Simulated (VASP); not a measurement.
# NaCuBr2 (CuAu-ordered zincblende type (invented)) (P-4m2) in VASP: a series of runs, part 2 of 2

VASP 6.6.1.

**3. Single point, LDA**

This run uses another cell than the first one, of 28.97 Å³/atom.

File INCAR:

```
SYSTEM = NaCuBr2
  ALGO = Normal
  EDIFF = 1E-6
  ENCUT = 520
  GGA = CA
  ISIF = 2
  ISMEAR = 0
  LASPH = .True.
  LCHARG = .False.
  LREAL = .False.
  LWAVE = .False.
  NBANDS = 24
  NELM = 100
  PREC = Accurate
  SIGMA = 0.01
```

File KPOINTS:

```
k-points
0
Gamma
  6 6 6
  0 0 0
```

File POSCAR:

```
NaCuBr2
1.0
    4.2965483285      0.0000000000      0.0000000000
    0.0000000000      4.2965483285      0.0000000000
    0.0000000000      0.0000000000      6.2769176104
Na Cu Br
1 1 2
Direct
    0.0000000000      0.0000000000      0.0000000000
    0.5000000000      0.5000000000      0.5000000000
    0.0000000000      0.5000000000      0.2943461233
    0.5000000000      0.0000000000      0.7056538767
```

Potentials or basis: VASP PAW LDA potentials, release 64 (Na_pv, Cu, Br).

Launch:

```bash
$ cat potpaw_LDA.64/Na_pv/POTCAR potpaw_LDA.64/Cu/POTCAR potpaw_LDA.64/Br/POTCAR > POTCAR
$ mpirun -np 1 vasp_std > vasp.out
```

OUTCAR:

```text
SYSTEM = NaCuBr2
   EDIFF = 1E-6
   ENCUT = 520
   GGA = CA
   ISIF = 2
   ISMEAR = 0
   LASPH = .True.
   LREAL = .False.
   NELM = 100
   PREC = Accurate

 ion  position               nearest neighbor table
   1  0.000  0.000  0.000-
   2  0.500  0.500  0.500-   3 2.51   4 2.51   4 2.51   3 2.51
   3  0.000  0.500  0.294-   2 2.51   2 2.51
   4  0.500  0.000  0.706-   2 2.51   2 2.51

  LATTYP: Found a simple tetragonal cell.
 ALAT       =     4.2965483285
 C/A-ratio  =     1.4609209837

  Lattice vectors:

 A1 = (   4.2965483285,   0.0000000000,   0.0000000000)
 A2 = (   0.0000000000,   4.2965483285,   0.0000000000)
 A3 = (   0.0000000000,   0.0000000000,   6.2769176104)

Analysis of symmetry for initial positions (statically):
=====================================================================
 Subroutine PRICEL returns:
 Original cell was already a primitive cell.

 Routine SETGRP: Setting up the symmetry group for a
 simple tetragonal supercell.

 Subroutine GETGRP returns: Found  8 space group operations
 (whereof  8 operations were pure point group operations)
 out of a pool of 16 trial point group operations.

The static configuration has the point symmetry D_2d.

Analysis of symmetry for dynamics (positions and initial velocities):
=====================================================================
 Subroutine PRICEL returns:
 Original cell was already a primitive cell.

 Routine SETGRP: Setting up the symmetry group for a
 simple tetragonal supercell.

 Subroutine GETGRP returns: Found  8 space group operations
 (whereof  8 operations were pure point group operations)
 out of a pool of 16 trial point group operations.

The dynamic configuration has the point symmetry D_2d.

 Subroutine INISYM returns: Found  8 space group operations
 (whereof  8 operations are pure point group operations),
 and found     1 'primitive' translations

[... 109 lines left out ...]
   NELECT =      32.0000    total number of electrons
   NUPDOWN=      -1.0000    fix difference up-down
   EMIN   =  10.00;   EMAX   =-10.00  energy-range for DOS
   EFERMI =   0.00;   METHOD = LEGACY
   ISMEAR =     0;   SIGMA  =   0.01  broadening in eV -4-tet -1-fermi 0-gaus
   EFERMI_NEDOS =   21; number of points for ismear=-14 and -15
   IALGO  =     38    algorithm
   IMIX   =      4    mixing-type and parameters
     AMIX     =   0.40;   BMIX     =  1.00
     AMIX_MAG =   1.60;   BMIX_MAG =  1.00
  volume/ion in A,a.u.               =      28.97       195.49
  Fermi-wavevector in a.u.,A,eV,Ry     =   1.066096  2.014629 15.463840  1.136560
  Thomas-Fermi vector in A             =   2.201669
   LORBIT       =      0    0 simple, 1 ext, 2 COOP (PROOUT), +10 PAW based schemes
   GGA     = CA    functional components
   LHFCALC =     F    Hartree Fock is set to
   AEXX    =    0.0000 exact exchange contribution
   IVDW    =     0    specifies the selected vdW correction
   LEPSILON=     F    determine dielectric tensor
   LRPA    =     F    only Hartree local field effects (RPA)
 non-spin polarized calculation
 Gauss-broadening in eV      SIGMA  =   0.01
  energy-cutoff  :      520.00
  volume of cell :      115.87
 maximum number of plane-waves:      3156
 NGX is ok and might be reduce to    32
   NGX = 15   NGY = 15   NGZ = 23

 number of electron      31.9999998 magnetization

 Free energy of the ion-electron system (eV)
  ---------------------------------------------------
  ext. energy  EPLUGINS =         0.00000000
  ---------------------------------------------------
  free energy    TOTEN  =       -13.57842059 eV

  energy without entropy =      -13.57842059  energy(sigma->0) =      -13.57842059

 E-fermi :   0.8252     XC(G=0):  -8.1789

 val. band max:        0.7731533653   @ k =   0.0000   0.0000   0.0000
 cond. band min:       1.9037991760   @ k =   0.0000   0.0000   0.0000
 fundamental gap:      1.1306458107
 Fermi energy:         0.8252346004

 k-point     1 :       0.0000    0.0000    0.0000
  band No.  band energies     occupation
      1     -22.7962      2.00000
      2     -22.7962      2.00000
      3     -22.7772      2.00000
      4     -14.3263      2.00000
      5     -13.9583      2.00000
      6      -3.5081      2.00000
[... 637 lines left out ...]
     23       8.3055      0.00000
     24       8.6871      0.00000

 [... further k-points ...]
[... 5 lines left out ...]
  --------------------------------------------------------------------------------------
  -------------------------------------------------------------------------------------
  Total       -2.4043002     -2.4043002     -2.1225343      0.0000000      0.0000000      0.0000000
  in kB      -33.2440132    -33.2440132    -29.3480654      0.0000000      0.0000000      0.0000000
  external PRESSURE =     -31.9453639 kB  Pullay stress =       0.0000000 kB

 VOLUME and BASIS-vectors are now :
 -----------------------------------------------------------------------------
  energy-cutoff  :      520.00
  volume of cell :      115.87
      direct lattice vectors                 reciprocal lattice vectors
     4.296548329  0.000000000  0.000000000     0.232744967  0.000000000  0.000000000
     0.000000000  4.296548329  0.000000000     0.000000000  0.232744967  0.000000000
     0.000000000  0.000000000  6.276917610     0.000000000  0.000000000  0.159313864

 POSITION                                       TOTAL-FORCE (eV/Angst)
 -----------------------------------------------------------------------------------
      0.00000      0.00000      0.00000         0.000000      0.000000      0.000000
      2.14827      2.14827      3.13846         0.000000     -0.000000      0.000000
      0.00000      2.14827      1.84759         0.000000      0.000000      0.277151
      2.14827      0.00000      4.42933         0.000000      0.000000     -0.277151
 -----------------------------------------------------------------------------------
    total drift:                                0.000000      0.000000      0.000000

  FREE ENERGIE OF THE ION-ELECTRON SYSTEM (eV)
  ---------------------------------------------------
  free  energy   TOTEN  =       -13.5784205944 eV

  energy  without entropy=      -13.5784205944  energy(sigma->0) =      -13.57842059
```

stdout:

```text
POSCAR found type information on POSCAR NaCuBr
 POSCAR found :  3 types and       4 ions
 scaLAPACK will be used
 LDA part: xc-table for (Slater(with rela. corr.)+CA(PZ))
 , standard interpolation
 POSCAR, INCAR and KPOINTS ok, starting setup
 FFT: planning ... GRIDC
 FFT: planning ... GRID_SOFT
 FFT: planning ... GRID
 WAVECAR not read
 entering main loop
```

It took 73 s on 1 thread of Intel Xeon Platinum 8259CL at 2.50GHz (Skylake/Cascade Lake), shared host; peak memory 0.25 GiB.

Results:

```yaml
Free_energy: -13.5784 eV
Pressure: -3.2 GPa
Largest_force: 0.277 eV/Å
Band_gap_on_the_k_mesh: 1.13 eV
```

Forces on the atoms (eV/Å):
```
Na   0.000  0.000  0.000
Cu   0.000  0.000  0.000
Br   0.000  0.000  0.277
Br   0.000  0.000 -0.277
```

Stress tensor (GPa, compression positive):
```
-3.32  0.00  0.00
 0.00 -3.32  0.00
 0.00  0.00 -2.93
```

Caveat: the cell stands under tension.

**4. Relaxation of the atoms, PBE (strain hydro of -0.005)**

File INCAR:

```
SYSTEM = NaCuBr2
PREC     = Accurate       ! precision mode
ENCUT    = 520            ! plane-wave cutoff, eV
EDIFF    = 1E-7           ! SCF threshold, eV
ISMEAR   = 0              ! smearing method
SIGMA    = 0.01           ! smearing width, eV
LREAL    = .False.        ! projectors in reciprocal space
LASPH    = .True.         ! aspherical terms in the spheres
NELM     = 80             ! most SCF steps
ALGO     = Normal         ! electronic algorithm
ISIF     = 2              ! what is computed and relaxed
LWAVE    = .False.        ! write WAVECAR
LCHARG   = .False.        ! write CHGCAR
GGA      = PE             ! functional
IBRION   = 2              ! ionic algorithm
NSW      = 50             ! ionic steps
EDIFFG   = -0.002         ! ionic threshold
```

File KPOINTS:

```
Automatic mesh
0
Gamma
  6 6 4
  0 0 0
```

File POSCAR:

```
NaCuBr2
1.0
    4.2750655869      0.0000000000      0.0000000000
    0.0000000000      4.2750655869      0.0000000000
    0.0000000000      0.0000000000      6.2455330223
Na Cu Br
1 1 2
Direct
    0.0000000000      0.0000000000      0.0000000000
    0.5000000000      0.5000000000      0.5000000000
    0.0000000000      0.5000000000      0.2943461233
    0.5000000000      0.0000000000      0.7056538767
```

Potentials or basis: VASP PAW PBE potentials, release 64 (Na_pv, Cu, Br).

Launch:

```bash
$ cat potpaw_PBE.64/Na_pv/POTCAR potpaw_PBE.64/Cu/POTCAR potpaw_PBE.64/Br/POTCAR > POTCAR
$ mpirun -np 1 vasp_std > vasp.out
```

OUTCAR:

```text
SYSTEM = NaCuBr2
   PREC = Accurate
   ENCUT = 520
   EDIFF = 1E-7
   ISMEAR = 0
   LREAL = .False.
   LASPH = .True.
   NELM = 80
   ISIF = 2
   GGA = PE
   IBRION = 2
   NSW = 50
   EDIFFG = -0.002

 ion  position               nearest neighbor table
   1  0.000  0.000  0.000-
   2  0.500  0.500  0.500-   3 2.49   4 2.49   4 2.49   3 2.49
   3  0.000  0.500  0.294-   2 2.49   2 2.49
   4  0.500  0.000  0.706-   2 2.49   2 2.49

  LATTYP: Found a simple tetragonal cell.
 ALAT       =     4.2750655869
 C/A-ratio  =     1.4609209836

  Lattice vectors:

 A1 = (   4.2750655869,   0.0000000000,   0.0000000000)
 A2 = (   0.0000000000,   4.2750655869,   0.0000000000)
 A3 = (   0.0000000000,   0.0000000000,   6.2455330223)

Analysis of symmetry for initial positions (statically):
[... 255 lines left out ...]
 number of electron      32.0000005 magnetization

 Free energy of the ion-electron system (eV)
  ---------------------------------------------------
  ext. energy  EPLUGINS =         0.00000000
  ---------------------------------------------------
  free energy    TOTEN  =       -11.80197966 eV

  energy without entropy =      -11.80197966  energy(sigma->0) =      -11.80197966

 E-fermi :   1.1968     XC(G=0):  -7.7564

 val. band max:        1.1547683683   @ k =   0.0000   0.0000   0.0000
 cond. band min:       2.4622826110   @ k =   0.0000   0.0000   0.0000
 fundamental gap:      1.3075142427
 Fermi energy:         1.1968308396

 k-point     1 :       0.0000    0.0000    0.0000
  band No.  band energies     occupation
      1     -22.5933      2.00000
      2     -22.5933      2.00000
      3     -22.5722      2.00000
      4     -14.1040      2.00000
      5     -13.7302      2.00000
      6      -3.2624      2.00000
[... 541 lines left out ...]
     19       7.3055      0.00000
     20       7.7733      0.00000

 [... further k-points ...]
[... 5 lines left out ...]
  --------------------------------------------------------------------------------------
  -------------------------------------------------------------------------------------
  Total        0.2852194      0.2852194      0.2942763      0.0000000      0.0000000     -0.0000000
  in kB        4.0034519      4.0034519      4.1305771      0.0000000      0.0000000     -0.0000000
  external PRESSURE =       4.0458270 kB  Pullay stress =       0.0000000 kB
[... 19 lines left out ...]
  FREE ENERGIE OF THE ION-ELECTRON SYSTEM (eV)
  ---------------------------------------------------
  free  energy   TOTEN  =       -11.8019796614 eV

  energy  without entropy=      -11.8019796614  energy(sigma->0) =      -11.80197966

 reached required accuracy - stopping structural energy minimisation
```

Wall time 2 min (1 thread of Intel Xeon Platinum 8259CL at 2.50GHz (Skylake/Cascade Lake), shared host); peak memory 0.26 GiB.

What came out:

| Quantity | Value |
| --- | --- |
| Free energy | -11.8020 eV |
| Energy gained by relaxing | 0.0 meV/atom |
| Ionic steps | 3 |
| Pressure after relaxing | 0.4 GPa |
| Band gap on the k mesh | 1.31 eV |

The path:
```
step  energy change (eV)  largest force (eV/Å)  pressure (GPa)
   1              0.0000                0.0308            0.44
   2             -0.0001                0.0239            0.43
   3             -0.0002                0.0016            0.40
```

Final structure:
```
Na Cu Br
1.0
     4.27507    0.00000    0.00000
     0.00000    4.27507    0.00000
     0.00000    0.00000    6.24553
Na Cu Br
1 1 2
Direct
  0.00000 0.00000 0.00000
  0.50000 0.50000 0.50000
  0.00000 0.50000 0.29339
  0.50000 0.00000 0.70661
```

Caveat: the cell differs from its parent crystal (strain hydro of -0.005).

**5. The runs side by side**

```tsv
task	level	potentials or basis	cell	k mesh	gap on the mesh (eV)	pressure (GPa)	largest force (eV/Å)
single point	PBE	VASP PAW PBE potentials, release 64 (Na_pv, Cu, Br)	a = 4.275, b = 4.275, c = 6.246 Å, 4 atoms, atomic positions A	6 × 6 × 4	1.31	0.4	0.01
single point	LDA	VASP PAW LDA potentials, release 64 (Na_pv, Cu, Br)	a = 4.297, b = 4.297, c = 6.277 Å, 4 atoms, atomic positions B	6 × 6 × 6	1.13	-3.2	0.28
relaxation of the atoms	PBE	VASP PAW PBE potentials, release 64 (Na_pv, Cu, Br)	atoms relaxed from a = 4.275, b = 4.275, c = 6.246 Å, 4 atoms, atomic positions B	6 × 6 × 4	1.31	0.4	-
```

Alike in all rows: no spin polarisation; cutoff (eV) 520; smearing gaussian 0.01 eV.

Caveats: the cell stands under tension (at least some runs).

Total energies depend on the potentials used, so only differences within one code and one set of settings carry meaning.
